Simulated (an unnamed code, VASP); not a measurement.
# Cross-check of TiO2 (CdI2 type (invented)) between VASP and the unnamed code, part 2 of 2

Aim: how closely do two programs agree when they are given the same cell, functional and k mesh? The cell is generated by rule, not measured, and may not be a known phase. The cell is taken from a series of runs on this material, whose earlier steps may have relaxed, scaled, displaced or heated it; both programs get it as it stands.

VASP 6.6.1 and the unnamed code.

So far: Starting point; VASP: zone-centre phonons, PBE.

**2. VASP: zone-centre phonons, PBE (continued)**

Level of this step: PBE, no spin polarisation; plane waves and PAW (Ti_sv, O); invented cell (VASP).

Numbers of over 12 decimals in the logs are rounded to 6 here.

Parts of OUTCAR (step 2):

```text
ion  position               nearest neighbor table
   1  0.000  0.000  0.000-   2 1.98   3 1.98   3 1.98   2 1.98   3 1.98   2 1.98
   2  0.333  0.667  0.175-   1 1.98   1 1.98   1 1.98
   3  0.667  0.333  0.825-   1 1.98   1 1.98   1 1.98

  LATTYP: Found a hexagonal cell.
 ALAT       =     2.9907468262
 C/A-ratio  =     1.8379156727

 Subroutine GETGRP returns: Found 12 space group operations
 (whereof 12 operations were pure point group operations)

The static configuration has the point symmetry D_3d.

 Found     43 irreducible k-points:

   k-points           NKPTS =     43   k-points in BZ     NKDIM =     43   number of bands    NBANDS=     18

   dimension x,y,z NGX =    24 NGY =   24 NGZ =   48
   dimension x,y,z NGXF=    48 NGYF=   48 NGZF=   96

   ENCUT  =  600.0 eV  44.10 Ry    6.64 a.u.   5.97  5.97 10.98*2*pi/ulx,y,z

   NELECT =      24.0000    total number of electrons

 k-points in reciprocal lattice and weights: Automatic mesh
   0.00000000  0.00000000  0.00000000       0.003
   0.11111111  0.00000000  0.00000000       0.019
   0.22222222 -0.00000000  0.00000000       0.019
   0.33333333  0.00000000  0.00000000       0.019
   0.44444444 -0.00000000  0.00000000       0.019
   0.11111111  0.11111111  0.00000000       0.019
   0.22222222  0.11111111  0.00000000       0.037
   0.33333333  0.11111111  0.00000000       0.037
   0.44444444  0.11111111  0.00000000       0.019
[...]
0.33333333  0.22222222  0.50000000       0.037
   0.33333333  0.33333333  0.50000000       0.006

 average (electrostatic) potential at core
       1 -79.6176       2 -72.7088       3 -72.7088

  Total        0.1069838      0.1069838      0.0384140     -0.0000000     -0.0000000      0.0000000
  in kB        4.0256276      4.0256276      1.4454566     -0.0000000     -0.0000000      0.0000000
  external PRESSURE =       3.1655706 kB  Pullay stress =       0.0000000 kB

  energy-cutoff  :      600.00
  volume of cell :       42.58
      direct lattice vectors                 reciprocal lattice vectors
     2.990746826  0.000000000  0.000000000     0.334364645  0.193045518  0.000000000
    -1.495373413  2.590062728  0.000000000     0.000000000  0.386091035  0.000000000
     0.000000000  0.000000000  5.496740465     0.000000000  0.000000000  0.181925999

 POSITION                                       TOTAL-FORCE (eV/Angst)
 -----------------------------------------------------------------------------------
      0.00000      0.00000      0.00000        -0.000000      0.000000      0.000000
     -0.00000      1.72671      0.96432        -0.000000      0.000000      0.055679
      1.49537      0.86335      4.53242         0.000000     -0.000000     -0.055679
 -----------------------------------------------------------------------------------
    total drift:                                0.000000     -0.000000     -0.000000

 MACROSCOPIC STATIC DIELECTRIC TENSOR (including local field effects in DFT)
 ------------------------------------------------------
           6.234173    -0.000000     0.000000
           0.000000     6.234173     0.000000
           0.000000     0.000000     2.215590
 ------------------------------------------------------

 PIEZOELECTRIC TENSOR (including local field effects)  for field in x, y, z        (C/m^2)
          XX          YY          ZZ          XY          YZ          ZX
  --------------------------------------------------------------------------------
  x     0.00000     0.00000     0.00000     0.00000     0.00000     0.00000
  y     0.00000     0.00000     0.00000     0.00000     0.00000     0.00000
  z     0.00000     0.00000     0.00000     0.00000     0.00000     0.00000

 BORN EFFECTIVE CHARGES (including local field effects) (in |e|, cummulative output)
 ---------------------------------------------------------------------------------
 ion    1
    1     7.06848     0.00000     0.00000
    2     0.00000     7.06848     0.00000
    3     0.00000    -0.00000     1.51520
 ion    2
    1    -3.53424     0.00000     0.00000
    2     0.00000    -3.53424     0.00000
    3     0.00000     0.00000    -0.75760
 ion    3
    1    -3.53424     0.00000     0.00000
    2     0.00000    -3.53424     0.00000
    3     0.00000     0.00000    -0.75760

 Eigenvectors and eigenvalues of the dynamical matrix
 ----------------------------------------------------

   1 f  =   17.298895 THz   108.692165 2PiTHz  577.029036 cm-1    71.542450 meV
             X         Y         Z           dx          dy          dz
      0.000000  0.000000  0.000000    -0.000000   -0.000000    0.000000
     -0.000000  1.726708  0.964324    -0.000000   -0.000000   -0.707107
      1.495373  0.863354  4.532416     0.000000    0.000000    0.707107

   2 f  =   16.958875 THz   106.555755 2PiTHz  565.687185 cm-1    70.136241 meV
             X         Y         Z           dx          dy          dz
      0.000000  0.000000  0.000000    -0.000000   -0.000000    0.633135
     -0.000000  1.726708  0.964324    -0.000000   -0.000000   -0.547330
      1.495373  0.863354  4.532416     0.000000    0.000000   -0.547330

   3 f  =   14.526320 THz    91.271559 2PiTHz  484.545872 cm-1    60.076004 meV
             X         Y         Z           dx          dy          dz
      0.000000  0.000000  0.000000    -0.000000    0.000000    0.000000
     -0.000000  1.726708  0.964324     0.000016    0.707107   -0.000000
      1.495373  0.863354  4.532416    -0.000016   -0.707107    0.000000

   4 f  =   14.526320 THz    91.271559 2PiTHz  484.545872 cm-1    60.076004 meV
             X         Y         Z           dx          dy          dz
      0.000000  0.000000  0.000000     0.000000   -0.000000    0.000000
     -0.000000  1.726708  0.964324    -0.707107    0.000016    0.000000
      1.495373  0.863354  4.532416     0.707107   -0.000016    0.000000

   5 f  =    3.940205 THz    24.757040 2PiTHz  131.431100 cm-1    16.295372 meV
             X         Y         Z           dx          dy          dz
      0.000000  0.000000  0.000000    -0.000030    0.636047    0.000000
     -0.000000  1.726708  0.964324     0.000025   -0.545639    0.000000
      1.495373  0.863354  4.532416     0.000025   -0.545639    0.000000

   6 f  =    3.940205 THz    24.757040 2PiTHz  131.431100 cm-1    16.295372 meV
             X         Y         Z           dx          dy          dz
      0.000000  0.000000  0.000000     0.636047    0.000030   -0.000000
     -0.000000  1.726708  0.964324    -0.545639   -0.000025    0.000000
      1.495373  0.863354  4.532416    -0.545639   -0.000025   -0.000000

   7 f/i=    0.004491 THz     0.028220 2PiTHz    0.149815 cm-1     0.018575 meV
             X         Y         Z           dx          dy          dz
      0.000000  0.000000  0.000000    -0.000000    0.000000   -0.774041
     -0.000000  1.726708  0.964324    -0.000000    0.000000   -0.447694
      1.495373  0.863354  4.532416    -0.000000    0.000000   -0.447694

   8 f/i=    0.015885 THz     0.099810 2PiTHz    0.529874 cm-1     0.065696 meV
             X         Y         Z           dx          dy          dz
      0.000000  0.000000  0.000000    -0.694541   -0.336240   -0.000000
     -0.000000  1.726708  0.964324    -0.404810   -0.195976   -0.000000
      1.495373  0.863354  4.532416    -0.404810   -0.195976   -0.000000

   9 f/i=    0.015885 THz     0.099810 2PiTHz    0.529874 cm-1     0.065696 meV
             X         Y         Z           dx          dy          dz
      0.000000  0.000000  0.000000     0.336240   -0.694541   -0.000000
     -0.000000  1.726708  0.964324     0.195976   -0.404810   -0.000000
      1.495373  0.863354  4.532416     0.195976   -0.404810   -0.000000

 MACROSCOPIC STATIC DIELECTRIC TENSOR IONIC CONTRIBUTION
 ------------------------------------------------------
         173.507282    -0.000000    -0.000000
          -0.000000   173.507282    -0.000000
          -0.000000    -0.000000     0.432144
 ------------------------------------------------------

 ELASTIC MODULI CONTR FROM IONIC RELAXATION (kBar)
 Direction    XX          YY          ZZ          XY          YZ          ZX
 --------------------------------------------------------------------------------
 XX        -584.1221   -566.4555   -880.8893      0.0000     85.9459     -0.0000
 YY        -566.4555   -584.1221   -880.8893      0.0000    -85.9459     -0.0000
 ZZ        -880.8893   -880.8893  -1348.8284      0.0000      0.0000     -0.0000
 XY           0.0000      0.0000      0.0000     -8.8333     -0.0000     97.3893
 YZ          85.9459    -85.9459      0.0000     -0.0000   -836.2354      0.0000
 ZX          -0.0000     -0.0000     -0.0000     97.3893      0.0000  -1073.7433
 --------------------------------------------------------------------------------

 PIEZOELECTRIC TENSOR IONIC CONTR  for field in x, y, z        (C/m^2)
          XX          YY          ZZ          XY          YZ          ZX
  --------------------------------------------------------------------------------
  x    -0.00000    -0.00000    -0.00000     0.00000     0.00000     0.00000
  y     0.00000    -0.00000     0.00000     0.00000    -0.00000    -0.00000
  z     0.00000     0.00000     0.00000    -0.00000     0.00000     0.00000
```

This run has no spin polarisation, so a moment on Ti, if there is one, isn't seen. Energies printed during the response cycles are not total energies of the cell.

**3. The unnamed code: zone-centre phonons, PBE**

The unnamed code runs on its default PAW (the set named soft_2) files.

The same cell, functional and mesh now go to the unnamed code, which takes its cutoff from its data sets.

Contents of input.yaml:

```yaml
crystal:
  lattice:
    - [2.9907468262, 0.0, 0.0]
    - [-1.4953734131, 2.5900627278, 0.0]
    - [0.0, 0.0, 5.496740465]
  atoms:
    - { symbol: Ti, position: [0.0, 0.0, 0.0] }
    - { symbol: O, position: [0.3333333333, 0.6666666667, 0.1754356599] }
    - { symbol: O, position: [0.6666666667, 0.3333333333, 0.8245643401] }
kpoints:
  mp_grid: { grid: [9, 9, 4] }
hamiltonian:
  xc: pbe
scf:
  occupations: { method: fixed }
output:
  eigenvalues: true
phonons:
  method: dfpt
  dielectric: true
  rigid_motions: translations
```

Run with:

```sh
dft run input.yaml --threads 4 --pin off --max-ram 9216MiB --backend cpu --events-out ev --progress --plain --runs-dir out
```

Output:

```text
Engine: dft, aarch64-unknown-linux-gnu
Pseudopotentials: kind: paw
Pseudopotential: Ti, paw, valence charge 12, recommended cutoff 420 eV (normal), Ti.paw
Pseudopotential: O, paw, valence charge 6, recommended cutoff 420 eV (normal), O.paw
Functional definition: PBE
  parameter kappa = 0.804
  parameter beta = 0.066725
  exchange = pbe_x(kappa = kappa, mu = beta*pi^2/3)
  correlation = pbe_c(beta = beta)
Crystal: 3 atoms, lattice volume = 42.579 Å³
Basis set: ecut = 420 eV, 823 PW (Γ), exchange–correlation on 40×40×80 points (8 copies of the dense FFT grid, shifted against one another)
Bands: 16, of which v1, the nominal top of the filled ones, is band 12 counted from 1 (11 counted from 0)
Symmetry: 12 space group operations
k-points: 95 of 324 (irreducible under 2 space group operations, time reversal used)
Non-local potential: Ti, projectors of the file, l = 0: 3, l = 1: 2, l = 2: 3, l = 3: 1
Non-local potential: O, projectors of the file, l = 0: 2, l = 1: 2, l = 2: 1
PAW form: soft (Blöchl's): semilocal exchange-correlation on the pseudo side does not see the compensation charge
PAW one-centre angular grid: Ti, 590 points (default); XC on 64 Gauss nodes
PAW one-centre angular grid: O, 110 points (default); XC on 64 Gauss nodes
Initial density: superposition of atomic densities (neutral atoms: chi_scale 0, normalization atom), corrected by the library's trained network
Initial wavefunctions: pseudopotential atomic-orbital guess
Functional: x = pbe(κ = 0.804, μ = 0.219515), c = pbe(β = 0.066725)
SCF iter   1: F=—  HF=-3638.321646 eV  |F-HF|=—  |Δ(HF+E_count)|=         —  Δρ=4.21e-3  dr2=2.06e-3  ethr=1.77e-3  ⟨swp⟩=3.9  Hψ=6853  notcnv=0  defer=134
preconditioner: auto → none  [insulator: Δε(μ)=2.697 eV  Ē_g=9.934 eV  n_scr=10 (ndim 8)  ℏωp=22.8 eV  f_vac=0.270  ε∞_Penn≈6.3]
SCF iter   2: F=—  HF=-3638.321942 eV  |F-HF|=—  |Δ(HF+E_count)|=   2.96e-4  Δρ=1.89e-3  dr2=4.10e-4  ethr=8.58e-6  ⟨swp⟩=2.5  Hψ=2966  notcnv=0  defer=185
SCF iter   3: F=—  HF=-3638.322412 eV  |F-HF|=—  |Δ(HF+E_count)|=   4.70e-4  Δρ=1.74e-3  dr2=1.50e-3  ethr=1.71e-6  ⟨swp⟩=2.0  Hψ=2758  notcnv=0  defer=187  recentre
SCF iter   4: F=—  HF=-3638.322152 eV  |F-HF|=—  |Δ(HF+E_count)|=   2.60e-4  Δρ=2.05e-4  dr2=6.70e-6  ethr=1.71e-6  ⟨swp⟩=2.3  Hψ=2494  notcnv=0  defer=185
SCF iter   5: F=—  HF=-3638.322163 eV  |F-HF|=—  |Δ(HF+E_count)|=   1.12e-5  Δρ=6.87e-5  dr2=6.85e-7  ethr=2.79e-8  ⟨swp⟩=2.1  Hψ=2235  notcnv=0  defer=43
SCF iter   6: F=—  HF=-3638.322164 eV  |F-HF|=—  |Δ(HF+E_count)|=   4.70e-7  Δρ=8.86e-6  dr2=4.14e-8  ethr=2.86e-9  ⟨swp⟩=2.1  Hψ=2416  notcnv=0  defer=25
SCF iter   7: F=—  HF=-3638.322164 eV  |F-HF|=—  |Δ(HF+E_count)|=   3.81e-9  Δρ=2.28e-6  dr2=1.61e-9  ethr=1.72e-10  ⟨swp⟩=2.0  Hψ=2102  notcnv=0  defer=25
SCF iter   8: F=—  HF=-3638.322164 eV  |F-HF|=—  |Δ(HF+E_count)|=   1.52e-9  Δρ=5.30e-7  dr2=1.41e-10  ethr=6.69e-12  ⟨swp⟩=2.1  Hψ=2643  notcnv=0  defer=25
SCF iter   9: F=-3638.322164 eV  HF=-3638.322164 eV  |F-HF|=2.73e-12  |Δ(HF+E_count)|=  2.27e-11  Δρ=8.35e-8  dr2=4.74e-12  ethr=1.00e-12  ⟨swp⟩=9.1  Hψ=8852  notcnv=0
SCF 1 converged in 9 iterations: F = -3638.322164 eV  dr2 = 4.74e-12
  greatest PAW one-centre occupation: 0.999 electrons in one spin orbital (limit 2), on the Ti atom at site 0 (counted from 0), in its partial waves of l = 0
NSCF: frozen V_eff on 4 k-points
DFPT response loops at Γ: preconditioner auto → none (the input reference at scf.mixing.eps_inf says where Resta's filter doesn't serve); β = 0.50; Broyden in place of MSR1
── the response to a field inside a basis, on 10×10×4 k-points: an SCF that follows is theirs, and a resumed run solves both again ──
Bands: 13, of which v1, the nominal top of the filled ones, is band 12 counted from 1 (11 counted from 0)
k-points: 110 of 400 (irreducible under 4 space group operations)
Initial density: handed on by an earlier stage of this run
Initial wavefunctions: pseudopotential atomic-orbital guess (no wavefunctions were taken with the density)
Eigensolver: Dense (110 Hₖ)
SCF iter   1: F=—  HF=-3638.326342 eV  |F-HF|=—  |Δ(HF+E_count)|=         —  Δρ=5.95e-4  dr2=2.30e-5  ethr=1.00e-1
preconditioner: auto → none  [insulator: Δε(μ)=2.701 eV  Ē_g=8.819 eV  n_scr=10 (ndim 8)  ℏωp=22.8 eV  f_vac=0.270  ε∞_Penn≈7.7]
SCF iter   2: F=—  HF=-3638.326353 eV  |F-HF|=—  |Δ(HF+E_count)|=   1.13e-5  Δρ=3.15e-4  dr2=2.28e-5  ethr=9.58e-8
SCF iter   3: F=—  HF=-3638.326361 eV  |F-HF|=—  |Δ(HF+E_count)|=   8.16e-6  Δρ=3.28e-4  dr2=4.12e-5  ethr=9.50e-8
SCF iter   4: F=—  HF=-3638.326355 eV  |F-HF|=—  |Δ(HF+E_count)|=   6.00e-6  Δρ=3.98e-5  dr2=1.97e-7  ethr=9.50e-8
SCF iter   5: F=-3638.326355 eV  HF=-3638.326355 eV  |F-HF|=6.61e-9  |Δ(HF+E_count)|=   1.35e-7  Δρ=8.52e-6  dr2=8.69e-9  ethr=8.20e-10
SCF 1 converged in 5 iterations: F = -3638.326355 eV  dr2 = 8.69e-9
DFPT response loops at Γ: mixed as the last ones told, above
SCF converged after 9 iterations
Free energy (F): -3638.322164 eV
Harris-Foulkes:  -3638.322164 eV  (|F-HF|=2.73e-12)
Internal energy: -3638.322164 eV  (E = F + TS)
E sigma→0 (E₀):  -3638.322164 eV
Fermi energy:    4.023031 eV
--- Per-component energies (eV) ---
  E_band       = -303.091442
  E_kinetic    = 622.078781
  E_local      = -2733.323493  (includes V_loc(G=0)·N_el)
  E_nonlocal   = 98.328540
  E_hartree    = 1129.505041
  E_xc         = -246.084799
  E_vxc        = -311.591211  (∫ρ·V_xc dr)
  E_paw        = -1360.696895  (= ΣΔE_a)
  E_vpaw       = -237.599395  (= ΣTr[D̂ρ^β])
  E_aug_tail   = 0.005155  (compensation charges beyond the density's cutoff)
  E_ewald      = -1148.134493
  E_smearing   = -0.000000  (= −TS)
  E_closure    = 0.000000  (closes the sum)
  Σ components = -3638.322164   (vs F -3638.322164, Δ=0.00e0)
--- Band table (eV; the first three rows and the last of 95) ---
  k-point 0: bands = [... 8 lower, 0.3778, 3.5844, 3.8182, 3.8182, 6.7057, 6.7057, 8.3912, 10.8815]
  k-point 1: bands = [... 8 lower, 0.3790, 3.3618, 3.8157, 3.8157, 6.7048, 6.7048, 8.4119, 10.8864]
  k-point 2: bands = [... 8 lower, 0.4881, 3.1318, 3.8128, 3.8128, 6.7038, 6.7038, 8.4284, 10.8911]
  k-point 94: bands = [... 8 lower, 1.4679, 2.2018, 2.3277, 3.6892, 7.3465, 7.7838, 7.7857, 10.1755]
--- Phonons (Γ-DFPT): 4 representative perturbations + reference, on 95 of 324 k-points (Σ response iterations 15) ---
  k mesh reduced under 2 symmetry operations, with k and −k counted as one. Each operation leaves every solved perturbation unchanged. A smaller set is not considered because the run solves the response to a homogeneous field
  ASR residual: 4.056e-5 → 0.000e0 eV/Å²; symmetrization residual: 2.090e-6 eV/Å²
  ASR residual per site (eV/Å²): 2.19e-5 4.06e-5 4.06e-5
  Γ frequencies (cm⁻¹): 0.00 0.00 0.00 110.02 110.02 479.95 479.95 561.98 576.78
  ε∞ (high-frequency dielectric tensor):
        6.182759     0.000000     0.000000
        0.000000     6.182759    -0.000000
        0.000000    -0.000000     2.215259
  ε⁰ (static dielectric tensor: ions relaxed, cell fixed):
      252.645212     0.000000     0.000000
        0.000000   252.645212     0.000000
        0.000000     0.000000     2.667465
  ε⁰ − ε∞ (ionic part):
      246.462453     0.000000     0.000000
        0.000000   246.462453     0.000000
        0.000000     0.000000     0.452205
  softest optical mode at Γ: 110.02 cm⁻¹; the repairs (sum rule, projections) moved no ω² at Γ by more than (1.00 cm⁻¹)²
  Born effective charges Z* (e; rows j = field, columns β = displacement):
    site 0:
         7.03626    0.00000   -0.00000
         0.00000    7.03626   -0.00000
         0.00000   -0.00000    1.53949
    site 1:
        -3.51813   -0.00000   -0.00000
        -0.00000   -3.51813    0.00000
        -0.00000    0.00000   -0.76974
    site 2:
        -3.51813   -0.00000    0.00000
         0.00000   -3.51813    0.00000
        -0.00000    0.00000   -0.76974
  Z* charge neutrality: 2.402e-3 e pre-enforcement
  solved inside a basis spanned on kpoints, on 10×10×4 k-points, its susceptibility summed on 14×14×6: ε∞ is read to err by 1.7e-2, Z* by 2.5e-2 e (field_mesh: kpoints solves on kpoints); Z* is corrected for what the basis lacks
  optical modes at Γ without the LO–TO term, one row a degenerate level:
      ω (cm⁻¹)  modes    IR ((D/Å)²/amu)
        110.02      2           119.1168
        479.95      2             0.0000
        561.98      1             2.8511
        576.78      1             0.0000
  optical modes at Γ + LO–TO along q̂ = [1.0000, 0.0000, 0.0000]:
      ω (cm⁻¹)  modes    IR ((D/Å)²/amu)
        110.02      1            59.5584
        479.95      2             0.0000
[...]
optical modes at Γ + LO–TO along q̂ = [0.0000, 1.0000, 0.0000]:
      ω (cm⁻¹)  modes    IR ((D/Å)²/amu)
[...]
479.95      2             0.0000
        561.98      1             2.8511
        576.78      1             0.0000
        703.30      1            59.5584
  optical modes at Γ + LO–TO along q̂ = [0.0000, 0.0000, 1.0000]:
      ω (cm⁻¹)  modes    IR ((D/Å)²/amu)
        110.02      2           119.1168
        479.95      2             0.0000
        576.78      1             0.0000
        616.68      1             2.8511
```

Run time: 21 s. Hardware: 4 threads of Arm Neoverse V2, shared host; peak memory 0.66 GiB.

The column dr2 measures how far the density is from self-consistency, as an energy; F and HF (Harris–Foulkes) agree once it is small.

**4. Side by side**

Known differences besides the potentials themselves: fixed occupations in the unnamed code, narrow Gaussian smearing in VASP; VASP's response is taken on the typed mesh, the unnamed code refines its own for the field response alone; the cutoff is 420 eV in the unnamed code and 600 eV in VASP. Total energies have different zeros and are not compared.

The two programs side by side:

| quantity | unnamed code | VASP | difference |
| --- | --- | --- | --- |
| ε∞ xx | 6.18 | 6.23 | -0.82 % |
| ε∞ yy | 6.18 | 6.23 | -0.82 % |
| ε∞ zz | 2.22 | 2.22 | -0.01 % |
| Born charge of Ti1 (mean of the diagonal) (e) | 5.20 | 5.22 | -0.01 |
| Born charge of O2 (mean of the diagonal) (e) | -2.60 | -2.61 | +0.01 |
| optical mode 1 to 2 (cm⁻¹) | 110.0 | 131.4 | -16.29 % |
| optical mode 3 to 4 (cm⁻¹) | 479.9 | 484.5 | -0.95 % |
| optical mode 5 (cm⁻¹) | 562.0 | 565.7 | -0.66 % |
| optical mode 6 (cm⁻¹) | 576.8 | 577.0 | -0.04 % |

Modes are paired by rising frequency, not by their patterns, so a pair may set unlike modes beside each other; they are those without the splitting of longitudinal modes.

**5. Summary of results**

| Item | Value |
| --- | --- |
| r.m.s. difference of the optical zone-centre modes, each program's sorted by frequency (zone-centre phonons, PBE) | 13 cm⁻¹ |
| difference in optical mode 1 to 2 (zone-centre phonons, PBE) | -16.3 % |

In words: The r.m.s. difference of the optical zone-centre modes, each program's sorted by frequency is 13 cm⁻¹ (zone-centre phonons, PBE). Among the rows given in per cent, the largest difference of the zone-centre phonons, PBE pair is in optical mode 1 to 2, -16.3 %. What causes the difference of the zone-centre phonons, PBE pair stays open here. How closely two codes agree says nothing of how well the functional describes the real material.

[Lines on the potential files, build, host, timing and source positions are cut from VASP's logs without a mark.]

[Logs are printed without paths, hosts, clocks, repeated set-up lines and the standing remarks that a program may print on its own settings, such as how far it seeks lower states.]

[Hosts, paths, dates, database ids (printed as entryN), source tags and the programs' standing remarks are cut or masked in the printed files.]

[VASP runs that did not converge can be left out without a line of their own.]
